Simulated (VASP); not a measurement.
Input:

```xyz
2
Lattice="0.0000 2.8333 2.8333 2.8333 0.0000 2.8333 2.8333 2.8333 0.0000" Properties=species:S:1:pos:R:3 pbc="T T T"
Ag     2.8333     5.6667     2.8333
Br     2.8333     2.8333     2.8333
```

Computed with PBEsol GGA with spin-orbit coupling, VASP's PBE PAW potentials (set 64) (plane waves; VASP). Numerical set-up: 400 eV cut-off, 7×7×7 Γ-centred mesh, Gaussian smearing of 0.050 eV, potentials Ag Br.

Question: The job: AgBr (rock salt), 2 atoms, PBEsol+SOC, static run, 400 eV, 7×7×7 Γ-centred mesh, followed in the same run by the bands along six high-symmetry segments of 8 k-points each. Roughly how much core time does it take on a busy server core?

Answer: About 40 core-seconds (one run on a shared machine, a rough figure). The time includes the band path. The mesh had 20 irreducible k-points, and the run had 26 bands, up to 1738 plane-wave coefficients per band (both spinor components together) and 12 electronic steps.

The compound is AgBr in the rock salt structure. It was relaxed first, which changed the volume by -5 %.
